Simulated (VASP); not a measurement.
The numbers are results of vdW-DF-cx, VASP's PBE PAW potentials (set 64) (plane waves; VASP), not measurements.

VASP ran on this input.

**POSCAR**
```
ZrS2
1
    1.8183312205    -3.1494420806     0.0000000000
    1.8183312205     3.1494420806    -0.0000000000
    0.0000000000     0.0000000000     5.8166126069
Zr S
1 2
Direct
  0.0000000000   0.0000000000   0.0000000000
  0.3333330000   0.6666670000   0.2511385672
  0.6666670000   0.3333330000   0.7488614328
```

**INCAR**
```
SYSTEM=ZrS2
PREC=Accurate; ENCUT=520; LREAL=F
LASPH=T; ICHARG=11
EDIFF=1E-7; NELM=100; ALGO=Normal
LMAXMIX=4
ISMEAR=0; SIGMA=0.05
GGA=CX; LUSE_VDW=T; AGGAC=0.0
LWAVE=F; LCHARG=F; LORBIT=11
```

File KPOINTS:
```
k-points along high-symmetry lines
10
Line-mode
Reciprocal
  0.000000   0.000000   0.000000 ! GAMMA
  0.500000  -0.000000   0.000000 ! M

  0.500000  -0.000000   0.000000 ! M
  0.333333   0.333333   0.000000 ! K

  0.333333   0.333333   0.000000 ! K
  0.000000   0.000000   0.000000 ! GAMMA

  0.000000   0.000000   0.000000 ! GAMMA
  0.000000   0.000000   0.500000 ! A

  0.000000   0.000000   0.500000 ! A
  0.500000  -0.000000   0.500000 ! L

  0.500000  -0.000000   0.500000 ! L
  0.333333   0.333333   0.500000 ! H

  0.333333   0.333333   0.500000 ! H
  0.000000   0.000000   0.500000 ! A

  0.500000  -0.000000   0.500000 ! L
  0.500000  -0.000000   0.000000 ! M

  0.333333   0.333333   0.500000 ! H
  0.333333   0.333333   0.000000 ! K
```

POTCAR, in this order: Zr_sv S (PBE.64 set). Program: vasp_std. Read from the step before: CHGCAR.

What VASP printed:

File OUTCAR:
```
 ion  position               nearest neighbor table
   1  0.000  0.000  0.000-   2 2.56   3 2.56   3 2.56   2 2.56   3 2.56   2 2.56
   2  0.333  0.667  0.251-   1 2.56   1 2.56   1 2.56
   3  0.667  0.333  0.749-   1 2.56   1 2.56   1 2.56
  LATTYP: Found a hexagonal cell.
 ALAT       =     3.6366624598
 C/A-ratio  =     1.5994370308
 Subroutine PRICEL returns:
 Original cell was already a primitive cell.
 Subroutine GETGRP returns: Found 12 space group operations
The static configuration has the point symmetry D_3d.
The dynamic configuration has the point symmetry D_3d.
 Subroutine INISYM returns: Found 12 space group operations
   k-points           NKPTS =     90   k-points in BZ     NKDIM =     90   number of bands    NBANDS=     16
   number of dos      NEDOS =    301   number of ions     NIONS =      3
   total plane-waves  NPLWV =  37632
   dimension x,y,z NGX =    28 NGY =   28 NGZ =   48
   dimension x,y,z NGXF=    56 NGYF=   56 NGZF=   96
   ions per type =               1   2
   PREC   = accura    normal or accurate (medium, high low for compatibility)
   ISTART =      0    job   : 0-new  1-cont  2-samecut
   ICHARG =     11    charge: 1-file 2-atom 10-const
   ISPIN  =      1    spin polarized calculation?
   LNONCOLLINEAR =      F non collinear calculations
   LSORBIT =      F    spin-orbit coupling
   INIWAV =      1    electr: 0-lowe 1-rand  2-diag
   ENCUT  =  520.0 eV  38.22 Ry    6.18 a.u.   6.76  6.76 10.82*2*pi/ulx,y,z
   NELM   =    100;   NELMIN=  2; NELMDL= -5     # of ELM steps
   EDIFF  = 0.1E-06   stopping-criterion for ELM
   LREAL  =      F    real-space projection
   NLSPLINE    = F    spline interpolate recip. space projectors
   LMAXMIX     =    4 max onsite mixed and CHGCAR
   VOSKOWN=      0    Vosko Wilk Nusair interpolation
   EDIFFG = 0.1E-05   stopping-criterion for IOM
   NSW    =      0    number of steps for IOM
   NBLOCK =      1;   KBLOCK =      1    inner block; outer block
   IBRION =     -1    ionic relax: 0-MD 1-quasi-New 2-CG
   NFREE  =      0    steps in history (QN), initial steepest desc. (CG)
   ISIF   =      2    stress and relaxation
   ISYM   =      2    0-nonsym 1-usesym 2-fastsym
   TEIN   =    0.0    initial temperature
   TEBEG  =    0.0;   TEEND  =   0.0 temperature during run
   SMASS  =  -3.00    Nose mass-parameter (am)
   PSTRESS=    0.0 pullay stress
   NELECT =      24.0000    total number of electrons
   EFERMI =   0.00;   METHOD = LEGACY
   ISMEAR =     0;   SIGMA  =   0.05  broadening in eV -4-tet -1-fermi 0-gaus
   IALGO  =     38    algorithm
   LDIAG  =      T    sub-space diagonalisation (order eigenvalues)
   IMIX   =      4    mixing-type and parameters
     AMIX     =   0.40;   BMIX     =  1.00
     AMIX_MAG =   1.60;   BMIX_MAG =  1.00
     AMIN     =   0.10
   GGA     = CX    functional components
   VOSKOWN =     0    Vosko Wilk Nusair interpolation
   LHFCALC =     F    Hartree Fock is set to
   LHFONE  =     F    Hartree Fock one center treatment
   AEXX    =    0.0000 exact exchange contribution
   LUSE_VDW   =     T    switch on vdW DFT
   IVDW    =     0    specifies the selected vdW correction
   LEPSILON=     F    determine dielectric tensor
   LRPA    =     F    only Hartree local field effects (RPA)
  energy-cutoff  :      520.00
  volume of cell :       66.62
      direct lattice vectors                 reciprocal lattice vectors
     1.818331220 -3.149442081  0.000000000     0.274977405 -0.158758278  0.000000000
     1.818331220  3.149442081  0.000000000     0.274977405  0.158758278  0.000000000
     0.000000000  0.000000000  5.816612607     0.000000000  0.000000000  0.171921369
 k-point     1 :   0.0000 0.0000 0.0000  plane waves:    1785
 k-point     2 :   0.0556 0.0000 0.0000  plane waves:    1789
 k-point     3 :   0.1111 0.0000 0.0000  plane waves:    1787
 k-point     4 :   0.1667 0.0000 0.0000  plane waves:    1790
 k-point     5 :   0.2222 0.0000 0.0000  plane waves:    1790
 k-point     6 :   0.2778 0.0000 0.0000  plane waves:    1794
 k-point     7 :   0.3333 0.0000 0.0000  plane waves:    1792
...
```

**OSZICAR**
```
       N       E                     dE             d eps       ncg     rms          rms(c)
DAV:   1     0.180834283787E+03    0.18083E+03   -0.12372E+04  2880   0.139E+03
DAV:   2    -0.608602888029E+01   -0.18692E+03   -0.18516E+03  3864   0.320E+02
DAV:   3    -0.155562282241E+02   -0.94702E+01   -0.93982E+01  5040   0.655E+01
DAV:   4    -0.157457404117E+02   -0.18951E+00   -0.18948E+00  3896   0.856E+00
DAV:   5    -0.157507412097E+02   -0.50008E-02   -0.50007E-02  4648   0.109E+00
DAV:   6    -0.157507946915E+02   -0.53482E-04   -0.53481E-04  3912   0.138E-01
DAV:   7    -0.157507966859E+02   -0.19944E-05   -0.19944E-05  4656   0.178E-02
DAV:   8    -0.157507967160E+02   -0.30132E-07   -0.30123E-07  3832   0.258E-03
   1 F= -.15750797E+02 E0= -.15750797E+02  d E =-.664199E-18
```

**OUTCAR**
```
 val. band max:        4.9138524169   @ k =   0.0370   0.0370   0.0000

 cond. band min:       5.6425029431   @ k =   0.5000   0.0000   0.5000



 k-point     1 :       0.0000    0.0000    0.0000
  band No.  band energies     occupation
      1     -44.0581      2.00000
      2     -22.1618      2.00000
      3     -22.0006      2.00000
      4     -22.0006      2.00000
      5      -7.9322      2.00000
      6      -6.3699      2.00000
      7       0.2525      2.00000
      8       2.0537      2.00000
      9       2.0537      2.00000
     10       4.7706      2.00000
     11       4.7707      2.00000
     12       4.9086      2.00000
     13       6.3932      0.00000
     14       6.3933      0.00000
     15       7.0903      0.00000
     16       9.6865      0.00000

 k-point     2 :       0.0556    0.0000    0.0000
  band No.  band energies     occupation
      1     -44.0575      2.00000
      2     -22.1599      2.00000
      3     -22.0095      2.00000
      4     -22.0025      2.00000
      5      -7.8986      2.00000
      6      -6.3786      2.00000
      7       0.2981      2.00000
      8       2.0167      2.00000
      9       2.0740      2.00000
     10       4.5271      2.00000
     11       4.6625      2.00000
     12       4.9136      2.00000
     13       6.4427      0.00000
     14       6.5147      0.00000
     15       7.1224      0.00000
     16       9.5521      0.00000

 k-point     3 :       0.1111    0.0000    0.0000
  band No.  band energies     occupation
      1     -44.0556      2.00000
      2     -22.1544      2.00000
      3     -22.0350      2.00000
      4     -22.0079      2.00000
      5      -7.8006      2.00000
      6      -6.4035      2.00000
      7       0.4319      2.00000
      8       1.9256      2.00000
      9       2.1309      2.00000
     10       3.9589      2.00000
     11       4.4178      2.00000
     12       4.8919      2.00000
     13       6.4665      0.00000
     14       6.7945      0.00000
...
```

The density is held fixed in this step, so its total energy and stress have no physical meaning.

The compound is ZrS2 in the 1T layered structure. It was relaxed first.
